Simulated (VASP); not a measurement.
CsCl (CsCl type), at 1.04 of the tabulated volume:

```
CsCl
1.0
    4.17422     0.00000     0.00000
    0.00000     4.17422     0.00000
    0.00000     0.00000     4.17422
Cs Cl
1 1
Direct
  0.00000   0.00000   0.00000
  0.50000   0.50000   0.50000
```

The lowest empty band near Γ, direction [110], from PBE with spin-orbit coupling in VASP (PAW); its two spin partners are averaged. The gap over the points computed is 5.03 eV, and the next band on that side lies 0.33 eV away at the edge.

Run with 400 eV cut-off, 7×7×7 Γ-centred mesh, Gaussian smearing of 0.050 eV, potentials Cs_sv Cl.

```json
[
 {"distance from the edge in k (1/Å)": "0.018", "distance in energy (meV)": "3.4"},
 {"distance from the edge in k (1/Å)": "0.025", "distance in energy (meV)": "6.7"},
 {"distance from the edge in k (1/Å)": "0.035", "distance in energy (meV)": "13.1"},
 {"distance from the edge in k (1/Å)": "0.050", "distance in energy (meV)": "26.7"},
 {"distance from the edge in k (1/Å)": "0.070", "distance in energy (meV)": "52.2"}
]
```

Task: Fit E(1 + αE) = ħ²k²/2m* (ħ²/2m0 = 3.810 eV Å²) and predict the row at 0.095 1/Å.

Result: The rows don't resolve α, so a parabola serves: the electron mass is m* = 0.357 m0, and so 96.2 meV. The run gave 95.1 meV, -1.1 meV from the fit.

Left out are points under 3 meV from the edge, since the levels carry 0.1 meV, and points farther than half the way to the next band.

The compound is CsCl in the CsCl type structure. The cell was not relaxed at this level.
